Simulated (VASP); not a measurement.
# MnB (Pm-3m) in VASP: further runs

Runs on MnB. Level: PBE+U. Tasks: single point.

Program: VASP 6.6.1. These are calculated values, not measurements. Logs are shortened: lines on timing, memory, paths and dates and some standing lists are left out, and cuts for length are marked.

## Step 1: The cell of the first run

The structure is cubic, space group Pm-3m (No. 221). Conventional cell: a = 2.748 Å, b = 2.748 Å, c = 2.748 Å, α = 90.00°, β = 90.00°, γ = 90.00°. Within 3.1 Å of Mn (site symmetry m-3m) lie 8 B at 2.38 Å and 6 Mn at 2.75 Å. Within 3.1 Å of B (site symmetry m-3m) lie 8 Mn at 2.38 Å and 6 B at 2.75 Å.

## Step 2: Single point, PBE+U, collinear spin, ferromagnetic start

INCAR reads:

```
  ALGO = Normal
  EDIFF = 1E-6
  ENCUT = 500
  GGA = PE
  GGA_COMPAT = F
  ISIF = 2
  ISMEAR = -1
  ISPIN = 2
  LASPH = T
  LCHARG = F
  LDAU = T
  LDAUJ = 0 0
  LDAUL = 2 -1
  LDAUPRINT = 1
  LDAUTYPE = 2
  LDAUU = 4 0
  LMAXMIX = 4
  LORBIT = 11
  LREAL = F
  LWAVE = F
  MAGMOM = 2.5 0
  NBANDS = 19
  NELM = 200
  PREC = Accurate
  SIGMA = 0.1
```

KPOINTS reads:

```
k-points
0
Gamma
  2 2 2
```

POSCAR reads:

```
MnB
1.0
    2.7479000000      0.0000000000      0.0000000000
    0.0000000000      2.7479000000      0.0000000000
    0.0000000000      0.0000000000      2.7479000000
Mn B
1 1
Direct
    0.0000000000      0.0000000000      0.0000000000
    0.5000000000      0.5000000000      0.5000000000
```

Potentials or basis: VASP PAW PBE potentials, release 64 (Mn_pv, B).

On the command line:

```console
$ cat potpaw_PBE.64/Mn_pv/POTCAR potpaw_PBE.64/B/POTCAR > POTCAR
$ mpirun -np 1 vasp_std > vasp.out
```

OUTCAR:

```text
EDIFF = 1E-6
   ENCUT = 500
   GGA = PE
   ISIF = 2
   ISMEAR = -1
   ISPIN = 2
   LASPH = T
   LORBIT = 11
   LREAL = F
   NELM = 200
   PREC = Accurate

 ion  position               nearest neighbor table
   1  0.000  0.000  0.000-   2 2.38   2 2.38   2 2.38   2 2.38   2 2.38   2 2.38   2 2.38   2 2.38

   2  0.500  0.500  0.500-   1 2.38   1 2.38   1 2.38   1 2.38   1 2.38   1 2.38   1 2.38   1 2.38

  LATTYP: Found a simple cubic cell.
 ALAT       =     2.7479000000

  Lattice vectors:

 A1 = (   2.7479000000,   0.0000000000,   0.0000000000)
 A2 = (   0.0000000000,   2.7479000000,   0.0000000000)
 A3 = (   0.0000000000,   0.0000000000,   2.7479000000)

Analysis of symmetry for initial positions (statically):
=====================================================================
 Subroutine PRICEL returns:
 Original cell was already a primitive cell.

 Routine SETGRP: Setting up the symmetry group for a
 simple cubic supercell.

 Subroutine GETGRP returns: Found 48 space group operations
 (whereof 48 operations were pure point group operations)
 out of a pool of 48 trial point group operations.

The static configuration has the point symmetry O_h .

Analysis of symmetry for dynamics (positions and initial velocities):
=====================================================================
 Subroutine PRICEL returns:
 Original cell was already a primitive cell.

 Routine SETGRP: Setting up the symmetry group for a
 simple cubic supercell.

 Subroutine GETGRP returns: Found 48 space group operations
 (whereof 48 operations were pure point group operations)
 out of a pool of 48 trial point group operations.

The dynamic configuration has the point symmetry O_h .

Analysis of structural, dynamic, and magnetic symmetry:
=====================================================================
 Subroutine PRICEL returns:
 Original cell was already a primitive cell.

 Routine SETGRP: Setting up the symmetry group for a
 simple cubic supercell.

 Subroutine GETGRP returns: Found 48 space group operations
 (whereof 48 operations were pure point group operations)
 out of a pool of 48 trial point group operations.

The overall configuration has the point symmetry O_h .

 Subroutine INISYM returns: Found 48 space group operations
 (whereof 48 operations are pure point group operations),
 and found     1 'primitive' translations

----------------------------------------------------------------------------------------

                                     Primitive cell

  volume of cell :      20.7493

  direct lattice vectors                    reciprocal lattice vectors
     2.747900000  0.000000000  0.000000000     0.363914262  0.000000000  0.000000000
     0.000000000  2.747900000  0.000000000     0.000000000  0.363914262  0.000000000
     0.000000000  0.000000000  2.747900000     0.000000000  0.000000000  0.363914262

  length of vectors
     2.747900000  2.747900000  2.747900000     0.363914262  0.363914262  0.363914262

  position of ions in fractional coordinates (direct lattice)
     0.000000000  0.000000000  0.000000000
     0.500000000  0.500000000  0.500000000

  ion indices of the primitive-cell ions
   primitive index   ion index
                 1           1
                 2           2

----------------------------------------------------------------------------------------

 KPOINTS: k-points

Automatic generation of k-mesh.
 Grid dimensions read from file:
 generate k-points for:    2    2    2

 Generating k-lattice:

[... 48 lines left out ...]
   POTIM  = 0.5000    time-step for ionic-motion
   TEBEG  =    0.0;   TEEND  =   0.0 temperature during run
   PSTRESS=    0.0 pullay stress
   NELECT =      16.0000    total number of electrons
   NUPDOWN=      -1.0000    fix difference up-down
   EMIN   =  10.00;   EMAX   =-10.00  energy-range for DOS
   EFERMI =   0.00;   METHOD = LEGACY
   ISMEAR =    -1;   SIGMA  =   0.10  broadening in eV -4-tet -1-fermi 0-gaus
   EFERMI_NEDOS =   21; number of points for ismear=-14 and -15
   IALGO  =     38    algorithm
   IMIX   =      4    mixing-type and parameters
     AMIX     =   0.40;   BMIX     =  1.00
     AMIX_MAG =   1.60;   BMIX_MAG =  1.00
  volume/ion in A,a.u.               =      10.37        70.01
  Fermi-wavevector in a.u.,A,eV,Ry     =   1.501230  2.836913 30.663335  2.253692
  Thomas-Fermi vector in A             =   2.612628
   LORBIT       =     11    0 simple, 1 ext, 2 COOP (PROOUT), +10 PAW based schemes
 LDA+U is selected, type is set to LDAUTYPE =  2
   angular momentum for each species LDAUL =     2   -1
   U (eV)           for each species LDAUU =   4.0  0.0
   J (eV)           for each species LDAUJ =   0.0  0.0
   GGA     = PE    functional components
   LHFCALC =     F    Hartree Fock is set to
   AEXX    =    0.0000 exact exchange contribution
   IVDW    =     0    specifies the selected vdW correction
   LEPSILON=     F    determine dielectric tensor
   LRPA    =     F    only Hartree local field effects (RPA)
 spin polarized calculation
  energy-cutoff  :      500.00
  volume of cell :       20.75
 maximum number of plane-waves:       552
   NGX = 11   NGY = 11   NGZ = 11

atom =   1  type =  1  l = 2

 onsite density matrix

spin component  1

  0.8254 -0.0000  0.0000  0.0000 -0.0000
 -0.0000  0.8254 -0.0000  0.0000 -0.0000
  0.0000 -0.0000  0.9284 -0.0000  0.0000
  0.0000  0.0000 -0.0000  0.8254  0.0000
 -0.0000 -0.0000  0.0000  0.0000  0.9284

spin component  2

  0.0667  0.0000 -0.0000  0.0000  0.0000
  0.0000  0.0667  0.0000  0.0000 -0.0000
 -0.0000  0.0000  0.2774  0.0000 -0.0000
  0.0000  0.0000  0.0000  0.0667  0.0000
  0.0000 -0.0000 -0.0000  0.0000  0.2774

 occupancies and eigenvectors

  o =  0.0667  v =  0.0000  0.0000  0.0000  0.0000  0.0000  0.0000  0.9719 -0.0000  0.2355  0.0000      0.0000  0.0000  0.0000  0.0000  0.0000  0.0000  0.0000  0.0000  0.0000  0.0000
  o =  0.0667  v =  0.0000  0.0000  0.0000  0.0000  0.0000  0.0000 -0.2355  0.0000  0.9719  0.0000      0.0000  0.0000  0.0000  0.0000  0.0000  0.0000  0.0000  0.0000  0.0000  0.0000
  o =  0.0667  v =  0.0000  0.0000  0.0000  0.0000  0.0000  1.0000  0.0000  0.0000  0.0000  0.0000      0.0000  0.0000  0.0000  0.0000  0.0000  0.0000  0.0000  0.0000  0.0000  0.0000
  o =  0.2774  v =  0.0000  0.0000  0.0000  0.0000  0.0000  0.0000 -0.0000  0.0099  0.0000  1.0000      0.0000  0.0000  0.0000  0.0000  0.0000  0.0000  0.0000  0.0000  0.0000  0.0000
  o =  0.2774  v =  0.0000  0.0000  0.0000  0.0000  0.0000  0.0000  0.0000  1.0000  0.0000 -0.0099      0.0000  0.0000  0.0000  0.0000  0.0000  0.0000  0.0000  0.0000  0.0000  0.0000
  o =  0.8254  v =  0.0000 -0.2212 -0.0000 -0.9752 -0.0000  0.0000  0.0000  0.0000  0.0000  0.0000      0.0000  0.0000  0.0000  0.0000  0.0000  0.0000  0.0000  0.0000  0.0000  0.0000
  o =  0.8254  v =  1.0000  0.0000  0.0000  0.0000  0.0000  0.0000  0.0000  0.0000  0.0000  0.0000      0.0000  0.0000  0.0000  0.0000  0.0000  0.0000  0.0000  0.0000  0.0000  0.0000
  o =  0.8254  v =  0.0000  0.9752  0.0000 -0.2212 -0.0000  0.0000  0.0000  0.0000  0.0000  0.0000      0.0000  0.0000  0.0000  0.0000  0.0000  0.0000  0.0000  0.0000  0.0000  0.0000
  o =  0.9284  v =  0.0000 -0.0000  0.9955 -0.0000  0.0949  0.0000  0.0000  0.0000  0.0000  0.0000      0.0000  0.0000  0.0000  0.0000  0.0000  0.0000  0.0000  0.0000  0.0000  0.0000
  o =  0.9284  v =  0.0000  0.0000 -0.0949 -0.0000  0.9955  0.0000  0.0000  0.0000  0.0000  0.0000      0.0000  0.0000  0.0000  0.0000  0.0000  0.0000  0.0000  0.0000  0.0000  0.0000

 number of electron      15.9999981 magnetization       3.4992240

 Free energy of the ion-electron system (eV)
  ---------------------------------------------------
  ext. energy  EPLUGINS =         0.00000000
  ---------------------------------------------------
  free energy    TOTEN  =       -12.74168833 eV

  energy without entropy =      -12.71671522  energy(sigma->0) =      -12.72920178

 E-fermi :   8.3199     XC(G=0): -12.4356

 val. band max:        7.6875788307   @ k =   0.5000   0.5000   0.0000
 cond. band min:       8.3887855816   @ k =   0.5000   0.0000   0.0000
 fundamental gap:      0.7012067509
 Fermi energy:         8.3198593409

 spin component 1

 k-point     1 :       0.0000    0.0000    0.0000
  band No.  band energies     occupation
      1     -41.4674      1.00000
      2     -41.4674      1.00000
      3     -41.4674      1.00000
      4      -3.7170      1.00000
      5       2.9047      1.00000
      6       2.9047      1.00000
[... 64 lines left out ...]
      5       1.7841      1.00000
      6       1.7841      1.00000
[... 11 lines left out ...]
     18      35.0509      0.00000
     19      35.0509      0.00000
 Fermi energy:         8.3198593409

 spin component 2

 k-point     1 :       0.0000    0.0000    0.0000
  band No.  band energies     occupation
      1     -37.6175      1.00000
      2     -37.6175      1.00000
      3     -37.6175      1.00000
      4      -3.5503      1.00000
      5       7.5907      0.99932
      6       7.5907      0.99932
[... 65 lines left out ...]
      6       4.5506      1.00000
[... 11 lines left out ...]
     18      35.8295      0.00000
     19      35.8295      0.00000

------------------------ aborting loop because EDIFF is reached ----------------------------------------

  FORCE on cell =-STRESS in cart. coord.  units (eV):
  Direction    XX          YY          ZZ          XY          YZ          ZX
  --------------------------------------------------------------------------------------
  -------------------------------------------------------------------------------------
  Total       -0.3659591     -0.3659591     -0.3659591      0.0000000     -0.0000000      0.0000000
  in kB      -28.2579304    -28.2579304    -28.2579304      0.0000000     -0.0000000      0.0000000
  external PRESSURE =     -28.2579304 kB  Pullay stress =       0.0000000 kB

 VOLUME and BASIS-vectors are now :
 -----------------------------------------------------------------------------
  energy-cutoff  :      500.00
  volume of cell :       20.75
      direct lattice vectors                 reciprocal lattice vectors
     2.747900000  0.000000000  0.000000000     0.363914262  0.000000000  0.000000000
     0.000000000  2.747900000  0.000000000     0.000000000  0.363914262  0.000000000
     0.000000000  0.000000000  2.747900000     0.000000000  0.000000000  0.363914262

 POSITION                                       TOTAL-FORCE (eV/Angst)
 -----------------------------------------------------------------------------------
      0.00000      0.00000      0.00000         0.000000      0.000000      0.000000
      1.37395      1.37395      1.37395         0.000000      0.000000      0.000000
 -----------------------------------------------------------------------------------
    total drift:                               -0.000000      0.000000     -0.000000

  FREE ENERGIE OF THE ION-ELECTRON SYSTEM (eV)
  ---------------------------------------------------
  free  energy   TOTEN  =       -12.7416883336 eV

  energy  without entropy=      -12.7167152211  energy(sigma->0) =      -12.72920178

 total charge

# of ion       s       p       d       tot
------------------------------------------
    1        0.308   6.302   5.061  11.672
    2        0.773   0.847   0.000   1.620
--------------------------------------------------
tot          1.081   7.149   5.061  13.292

 magnetization (x)

# of ion       s       p       d       tot
------------------------------------------
    1       -0.015   0.027   3.572   3.585
    2       -0.067  -0.021   0.000  -0.088
--------------------------------------------------
tot         -0.082   0.006   3.572   3.497
```

It took 4.7 s on 1 thread of AMD EPYC 9R45 (Zen 5), shared host; peak memory 0.1 GiB.

What came out:

```
Free energy                                           : -12.7417 eV
Pressure                                              : -2.8 GPa
Net moment                                            : 3.50 μB per cell
Site moments                                          : Mn +3.58; B -0.09 μB
Valence electrons inside the program's atomic spheres : Mn 11.67; B 1.62
```

Levels at points of the mesh, in eV from the Fermi level:
Spin up:
| k point | band 7 | band 8 | band 9 | band 10 | band 11 | band 12 |
| --- | --- | --- | --- | --- | --- | --- |
| (0.00, 0.00, 0.00) | -2.82 | -2.82 | -2.82 | 2.64 | 2.64 | 2.64 |
| (0.50, 0.00, 0.00) | -4.10 | -4.10 | -2.73 | -1.61 | 5.77 | 5.77 |
| (0.50, 0.50, 0.00) | -3.72 | -3.52 | -3.52 | -2.40 | 0.81 | 4.38 |
| (0.50, 0.50, 0.50) | -2.36 | -2.36 | -1.47 | 3.04 | 3.04 | 3.04 |
Spin down:
```tsv
k point	band 4	band 5	band 6	band 7	band 8	band 9
(0.00, 0.00, 0.00)	-11.87	-0.73	-0.73	2.66	2.66	2.66
(0.50, 0.00, 0.00)	-8.21	-6.73	0.07	0.75	0.75	3.75
(0.50, 0.50, 0.00)	-6.35	-3.63	-3.63	-0.63	2.75	2.75
(0.50, 0.50, 0.50)	-3.77	-3.77	-3.77	-1.71	3.73	3.73
```

Eigenvalues of the final occupation matrices:
| site | spin | trace | eigenvalues |
| --- | --- | --- | --- |
| site 1 d | 1 | 4.33 | 0.83 0.83 0.83 0.93 0.93 |
| site 1 d | 2 | 0.75 | 0.07 0.07 0.07 0.28 0.28 |

Caveat: the k points lie up to 1.14 Å⁻¹ apart; a cell with one magnetic atom can't hold antiferromagnetic order, which such compounds often take; the U is typed as a test and isn't derived for this compound.

(Part 1 of 2 ends here.)
